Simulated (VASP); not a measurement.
# KMgF3: optical spectrum

Aim: the dielectric function of KMgF3 for independent particles, and its static limit with local fields. The cell has space group Pm-3m. The start is a cell from a database of measured crystal structures.

Main program and level: VASP 6.6.1; PBE; plane waves and PAW (K_sv, Mg, F).

**1. Set-up**

The structure is cubic, space group Pm-3m (No. 221). The conventional cell has a = 3.986 Å, b = 3.986 Å, c = 3.986 Å, α = 90.00°, β = 90.00°, γ = 90.00°. Nearest to K lie 12 F at 2.82 Å. Mg has 6 F at 1.99 Å nearest. Nearest to F lie 2 Mg at 1.99 Å and 4 K at 2.82 Å. Farther neighbours and most contacts between anions are not listed.

**2. Ground state**

The ground state comes first.

INCAR

```
SYSTEM = KMgF3
PREC = Accurate
ENCUT = 520
EDIFF = 1E-07
NELM = 100
ISMEAR = 0
SIGMA = 0.05
LREAL = .FALSE.
ALGO = Normal
GGA = PE
NBANDS = 22
LORBIT = 11
LWAVE = .FALSE.
LCHARG = .FALSE.
KPAR = 4
```

POSCAR

```
KMgF3
1.0
    3.9859000000      0.0000000000      0.0000000000
    0.0000000000      3.9859000000      0.0000000000
    0.0000000000      0.0000000000      3.9859000000
K Mg F
1 1 3
Direct
    0.5000000000      0.5000000000      0.5000000000
    0.0000000000      0.0000000000      0.0000000000
    0.0000000000      0.0000000000      0.5000000000
    0.0000000000      0.5000000000      0.0000000000
    0.5000000000      0.0000000000      0.0000000000
```

KPOINTS

```
Automatic mesh
0
Gamma
6 6 6
0 0 0
```

Potentials, in the order of the species: K_sv, Mg and F (PBE family, release 64).

Command:

```bash
$ mpirun -np 4 vasp_std
```

Output:

```text
[banner, memory and clock lines left out]
running    4 mpi-ranks, on    1 nodes
 distrk:  each k-point on    1 cores,    4 groups
 distr:  one band on    1 cores,    1 groups

 POSCAR found type information on POSCAR K MgF
 POSCAR found :  3 types and       5 ions
 LDA part: xc-table for (Slater+PW92), standard interpolation
 POSCAR, INCAR and KPOINTS ok, starting setup
 FFT: planning ... GRIDC
 FFT: planning ... GRID_SOFT
 FFT: planning ... GRID
 WAVECAR not read
 entering main loop
       N       E                     dE             d eps       ncg     rms          rms(c)
DAV:   1     0.226277106254E+03    0.22628E+03   -0.17582E+04   912   0.140E+03
DAV:   2    -0.152421810547E+02   -0.24152E+03   -0.23404E+03  1114   0.363E+02
DAV:   3    -0.260535149959E+02   -0.10811E+02   -0.10770E+02  1214   0.722E+01
DAV:   4    -0.266211103767E+02   -0.56760E+00   -0.56698E+00  1358   0.938E+00
DAV:   5    -0.266239644054E+02   -0.28540E-02   -0.28540E-02  1134   0.716E-01    0.901E+00
DAV:   6    -0.244202667058E+02    0.22037E+01   -0.80872E+00  1018   0.208E+01    0.391E+00
DAV:   7    -0.244141579001E+02    0.61088E-02   -0.24137E-01  1168   0.306E+00    0.241E+00
DAV:   8    -0.244148678409E+02   -0.70994E-03   -0.78195E-02  1066   0.270E+00    0.332E-01
DAV:   9    -0.244142001478E+02    0.66769E-03   -0.20819E-02  1120   0.102E+00    0.151E-01
DAV:  10    -0.244142785196E+02   -0.78372E-04   -0.18186E-03  1120   0.316E-01    0.770E-02
DAV:  11    -0.244142805110E+02   -0.19913E-05   -0.19287E-05  1104   0.333E-02    0.739E-02
DAV:  12    -0.244142835300E+02   -0.30191E-05   -0.20391E-05   922   0.377E-02    0.307E-02
DAV:  13    -0.244142807314E+02    0.27986E-05   -0.40278E-06  1084   0.223E-02    0.207E-02
DAV:  14    -0.244142769864E+02    0.37450E-05   -0.63812E-06  1012   0.186E-02    0.109E-02
DAV:  15    -0.244142763529E+02    0.63352E-06   -0.69250E-07  1200   0.608E-03    0.755E-03
DAV:  16    -0.244142756268E+02    0.72616E-06   -0.13607E-06  1012   0.966E-03    0.223E-03
DAV:  17    -0.244142755800E+02    0.46723E-07   -0.99414E-08   674   0.208E-03
   1 F= -.24414276E+02 E0= -.24414276E+02  d E =-.257962E-15
```

The job ended after 30 s (4 MPI ranks of AMD EPYC 7R43, shared host; peak memory 0.61 GiB; 1.9 min of CPU time).

The logs omit lines about the potential files and the build; timing stands in the text.

From OUTCAR (step 2):

```text
ion  position               nearest neighbor table
   1  0.500  0.500  0.500-   3 2.82   4 2.82   5 2.82   4 2.82   5 2.82   3 2.82   5 2.82   5 2.82
                             3 2.82   4 2.82   4 2.82   3 2.82   2 3.45   2 3.45   2 3.45   2 3.45
   2  0.000  0.000  0.000-   3 1.99   4 1.99   5 1.99   3 1.99   4 1.99   5 1.99   1 3.45   1 3.45
                             1 3.45   1 3.45   1 3.45   1 3.45   1 3.45   1 3.45
   3  0.000  0.000  0.500-   2 1.99   2 1.99   1 2.82   1 2.82   1 2.82   1 2.82
   4  0.000  0.500  0.000-   2 1.99   2 1.99   1 2.82   1 2.82   1 2.82   1 2.82
   5  0.500  0.000  0.000-   2 1.99   2 1.99   1 2.82   1 2.82   1 2.82   1 2.82

  LATTYP: Found a simple cubic cell.
 ALAT       =     3.9859000000

 Subroutine GETGRP returns: Found 48 space group operations
 (whereof 48 operations were pure point group operations)

The static configuration has the point symmetry O_h .

 Found     20 irreducible k-points:

   k-points           NKPTS =     20   k-points in BZ     NKDIM =     20   number of bands    NBANDS=     22

   dimension x,y,z NGX =    30 NGY =   30 NGZ =   30
   dimension x,y,z NGXF=    60 NGYF=   60 NGZF=   60

   ENCUT  =  520.0 eV  38.22 Ry    6.18 a.u.   7.41  7.41  7.41*2*pi/ulx,y,z

   NELECT =      32.0000    total number of electrons

 k-points in reciprocal lattice and weights: Automatic mesh
   0.00000000  0.00000000  0.00000000       0.005
   0.16666667  0.00000000  0.00000000       0.028
   0.33333333  0.00000000  0.00000000       0.028
   0.50000000  0.00000000  0.00000000       0.014
   0.16666667  0.16666667  0.00000000       0.056
   0.33333333  0.16666667  0.00000000       0.111
   0.50000000  0.16666667  0.00000000       0.056
   0.33333333  0.33333333  0.00000000       0.056
   0.50000000  0.33333333  0.00000000       0.056
[...]
0.50000000  0.50000000  0.33333333       0.028
   0.50000000  0.50000000  0.50000000       0.005

 average (electrostatic) potential at core
       1 -34.4580       2 -38.3393       3 -77.5017       4 -77.5017       5 -77.5017

 E-fermi :  -1.3322

 k-point     1 :       0.0000    0.0000    0.0000
  band No.  band energies     occupation
    ...
     12      -2.2230      2.00000
     13      -2.2230      2.00000
     14      -1.9237      2.00000
     15      -1.9237      2.00000
     16      -1.9237      2.00000
     17       5.7037      0.00000
     18       8.4800      0.00000
     19       8.4800      0.00000
     20      10.6359      0.00000
     21      10.6359      0.00000
    ...

 k-point     2 :       0.1667    0.0000    0.0000
  band No.  band energies     occupation
    ...
     12      -2.2792      2.00000
     13      -2.2792      2.00000
     14      -2.1811      2.00000
     15      -1.9767      2.00000
     16      -1.9767      2.00000
     17       6.1858      0.00000
     18       8.7246      0.00000
     19       8.7687      0.00000
     20      10.7634      0.00000
     21      10.7785      0.00000
    ...

 k-point     3 :       0.3333    0.0000    0.0000
  band No.  band energies     occupation
    ...
     12      -2.4086      2.00000
     13      -2.3979      2.00000
     14      -2.3979      2.00000
     15      -2.0796      2.00000
     16      -2.0796      2.00000
     17       7.3642      0.00000
     18       9.2292      0.00000
     19       9.2427      0.00000
     20      11.0595      0.00000
     21      11.0678      0.00000
    ...

  Total        1.3256228      1.3256228      1.3256228     -0.0000000      0.0000000     -0.0000000
  in kB       33.5390950     33.5390950     33.5390950     -0.0000000      0.0000000     -0.0000000
  external PRESSURE =      33.5390950 kB  Pullay stress =       0.0000000 kB

  energy-cutoff  :      520.00
  volume of cell :       63.33
      direct lattice vectors                 reciprocal lattice vectors
     3.985900000  0.000000000  0.000000000     0.250884367  0.000000000  0.000000000
     0.000000000  3.985900000  0.000000000     0.000000000  0.250884367  0.000000000
     0.000000000  0.000000000  3.985900000     0.000000000  0.000000000  0.250884367

 POSITION                                       TOTAL-FORCE (eV/Angst)
 -----------------------------------------------------------------------------------
      1.99295      1.99295      1.99295         0.000000      0.000000      0.000000
      0.00000      0.00000      0.00000         0.000000      0.000000      0.000000
      0.00000      0.00000      1.99295         0.000000      0.000000      0.000000
      0.00000      1.99295      0.00000         0.000000      0.000000      0.000000
      1.99295      0.00000      0.00000         0.000000      0.000000      0.000000
 -----------------------------------------------------------------------------------
    total drift:                                0.000000     -0.000000      0.000000

  FREE ENERGIE OF THE ION-ELECTRON SYSTEM (eV)
  ---------------------------------------------------
  free  energy   TOTEN  =       -24.4142755800 eV

  energy  without entropy=      -24.4142755800  energy(sigma->0) =      -24.41427558

 total charge
# of ion       s       p       d       tot
------------------------------------------
    1        1.956   5.595   0.028   7.580
    2        0.126   0.160   0.079   0.365
    3        1.731   4.411   0.000   6.141
    4        1.731   4.411   0.000   6.141
    5        1.731   4.411   0.000   6.141
--------------------------------------------------
tot          7.274  18.988   0.107  26.368

[... 3 further parts left out ...]
```

The gap is read on the k-mesh alone, so it is an upper bound where the band edges lie off the mesh.

This step gave:

```
free energy (TOTEN)            : -24.41 eV
Fermi energy                   : -1.332 eV
pressure                       : 3.354 GPa
gap on the k-mesh              : 7.303 eV
least direct gap on the k-mesh : 7.627 eV
```

The cell has a gap of 7.30 eV on this mesh and a pressure of +3.4 GPa, which holds the misfit of the given cell and coordinates with this functional, and any error of cutoff, mesh and data sets.

**3. Spectrum**

LOPTICS sums the direct transitions; the mesh is finer and NBANDS larger than for the ground state.

Changes to INCAR since step 2:

```diff
@@ -10,4 +10,3 @@
 GGA = PE
-NBANDS = 22
-LORBIT = 11
+NBANDS = 44
 LWAVE = .FALSE.
@@ -15 +14,4 @@
 KPAR = 4
+LOPTICS = .TRUE.
+NEDOS = 2000
+CSHIFT = 0.15
```

POSCAR is that of step 2.

KPOINTS

```
Automatic mesh
0
Gamma
8 8 8
0 0 0
```

Command:

```bash
$ mpirun -np 4 vasp_std
```

Output:

```text
[... set-up lines as in an earlier step ...]
 entering main loop
       N       E                     dE             d eps       ncg     rms          rms(c)
DAV:   1     0.216793385017E+03    0.21679E+03   -0.15568E+04  3256   0.700E+02
DAV:   2    -0.168460314036E+02   -0.23364E+03   -0.21793E+03  3512   0.224E+02
DAV:   3    -0.263798882501E+02   -0.95339E+01   -0.94173E+01  4568   0.395E+01
DAV:   4    -0.266226782347E+02   -0.24279E+00   -0.24234E+00  4124   0.399E+00
DAV:   5    -0.266239524329E+02   -0.12742E-02   -0.12741E-02  3900   0.301E-01    0.901E+00
DAV:   6    -0.244277534275E+02    0.21962E+01   -0.33743E+00  3312   0.104E+01    0.417E+00
DAV:   7    -0.244156826608E+02    0.12071E-01   -0.12890E-01  3936   0.162E+00    0.232E+00
DAV:   8    -0.244126046538E+02    0.30780E-02   -0.41229E-02  3468   0.120E+00    0.238E-01
DAV:   9    -0.244138461826E+02   -0.12415E-02   -0.43546E-03  4412   0.298E-01    0.184E-01
DAV:  10    -0.244142335539E+02   -0.38737E-03   -0.33791E-04  3404   0.872E-02    0.775E-02
DAV:  11    -0.244142652231E+02   -0.31669E-04   -0.11269E-04  3596   0.621E-02    0.448E-02
DAV:  12    -0.244142653253E+02   -0.10229E-06   -0.11015E-05  3496   0.168E-02    0.557E-03
DAV:  13    -0.244142652073E+02    0.11801E-06   -0.33173E-07  4312   0.330E-03    0.165E-03
DAV:  14    -0.244142650212E+02    0.18614E-06   -0.91055E-08  3084   0.150E-03    0.833E-04
DAV:  15    -0.244142650498E+02   -0.28575E-07   -0.27760E-09  2012   0.293E-04
   1 F= -.24414265E+02 E0= -.24414265E+02  d E =-.153126E-11
 optical routines
 imaginary and real dielectric function
 recalculating local potential from charge density
 direction            1
 direction            2
 direction            3
```

Wall time 73 s (4 MPI ranks); peak memory 1 GiB; 4.7 min of CPU time.

From OUTCAR (step 3):

```text
The static configuration has the point symmetry O_h .

 Found     35 irreducible k-points:

   k-points           NKPTS =     35   k-points in BZ     NKDIM =     35   number of bands    NBANDS=     44

   NELECT =      32.0000    total number of electrons

 E-fermi :  -1.3792

 k-point     1 :       0.0000    0.0000    0.0000
  band No.  band energies     occupation
    ...
     12      -2.2232      2.00000
     13      -2.2232      2.00000
     14      -1.9238      2.00000
     15      -1.9238      2.00000
     16      -1.9238      2.00000
     17       5.7037      0.00000
     18       8.4800      0.00000
     19       8.4800      0.00000
     20      10.6359      0.00000
     21      10.6359      0.00000
    ...

 k-point     2 :       0.1250    0.0000    0.0000
  band No.  band energies     occupation
    ...
     12      -2.2558      2.00000
     13      -2.2558      2.00000
     14      -2.0747      2.00000
     15      -1.9550      2.00000
     16      -1.9550      2.00000
     17       5.9816      0.00000
     18       8.6223      0.00000
     19       8.6491      0.00000
     20      10.7093      0.00000
     21      10.7193      0.00000
    ...

  Total        1.3295765      1.3295765      1.3295765     -0.0000000     -0.0000000      0.0000000
  in kB       33.6391277     33.6391277     33.6391277     -0.0000000     -0.0000000      0.0000000
  external PRESSURE =      33.6391277 kB  Pullay stress =       0.0000000 kB

  FREE ENERGIE OF THE ION-ELECTRON SYSTEM (eV)
  ---------------------------------------------------
  free  energy   TOTEN  =       -24.4142650498 eV

  energy  without entropy=      -24.4142650498  energy(sigma->0) =      -24.41426505

 plasma frequency squared (from intraband transitions) (eV^2)
  --------------------------------------------------------------------------------------
       0.000       0.000       0.000
       0.000       0.000       0.000
       0.000       0.000       0.000

[... 7 parts as in an earlier step ...]

[... 6 further parts left out ...]
```

These are independent-particle spectra without excitons or local fields, and fine structure depends on the mesh and on CSHIFT.

This step gave:

| Item | Value |
| --- | --- |
| Fermi energy | -1.379 eV |
| pressure | 3.364 GPa |
| least direct gap on the k-mesh | 7.628 eV |

The imaginary dielectric function, xx has structure finer than the step of the table below, so its rows give means over 1 eV, whole bins alone (the curve runs from 0 to 25.0 eV). Peaks (eV: height): 11.5: 2.35, 16.3: 1.53, 20.0: 2.95, 21.8: 3.70, 23.5: 1.61.

Absorption under the direct gap is the tail of the CSHIFT broadening, and fine structure depends on the mesh. Imaginary dielectric function, xx against photon energy; means over each step:

```
photon energy (eV)  imaginary dielectric function, xx
                 1                            0.00159
                 2                            0.00331
                 3                            0.00537
                 4                            0.00808
                 5                             0.0122
                 6                             0.0196
                 7                             0.0450
                 8                              0.311
                 9                              0.568
                10                              0.872
                11                               1.93
                12                               1.65
                13                               1.27
                14                              0.785
                15                              0.838
                16                               1.21
                17                               1.15
                18                               1.53
                19                               1.89
                20                               2.68
                21                               2.33
                22                               2.84
                23                               1.14
                24                              0.995
```

Real dielectric function, xx against photon energy:

```
photon energy (eV)  real dielectric function, xx
               0.0                          2.07
               0.5                          2.07
               1.0                          2.08
               1.5                          2.08
               2.0                          2.09
               2.5                          2.11
               3.0                          2.12
               3.5                          2.14
               4.0                          2.17
               4.5                          2.20
               5.0                          2.23
               5.5                          2.28
               6.0                          2.33
               6.5                          2.41
               7.0                          2.51
               7.5                          2.68
               8.0                          2.82
               8.5                          2.71
               9.0                          2.84
               9.5                          2.92
              10.0                          2.99
              10.5                          3.33
              11.0                          2.93
              11.5                          2.01
              12.0                          1.28
              12.5                          1.64
              13.0                          1.62
              13.5                          1.32
              14.0                          1.54
              14.5                          1.93
              15.0                          1.70
              15.5                          2.13
              16.0                          2.26
              16.5                          1.61
              17.0                          2.12
              17.5                          2.19
              18.0                          1.77
              18.5                          2.15
              19.0                          2.15
              19.5                          2.06
              20.0                          1.58
              20.5                         0.823
              21.0                         0.819
              21.5                          1.31
              22.0                         -1.03
              22.5                        -0.924
              23.0                        -0.228
              23.5                        -0.175
              24.0                        -0.174
              24.5                       -0.0477
```

(Continued in part 2 of 2.)

[Lines on the potential files, build, host, timing and source positions are cut from VASP's logs without a mark.]

[Logs are printed without paths, hosts, clocks, repeated set-up lines and the standing remarks that a program may print on its own settings, such as how far it seeks lower states.]

[Hosts, paths, dates, database ids (printed as entryN), source tags and the programs' standing remarks are cut or masked in the printed files.]
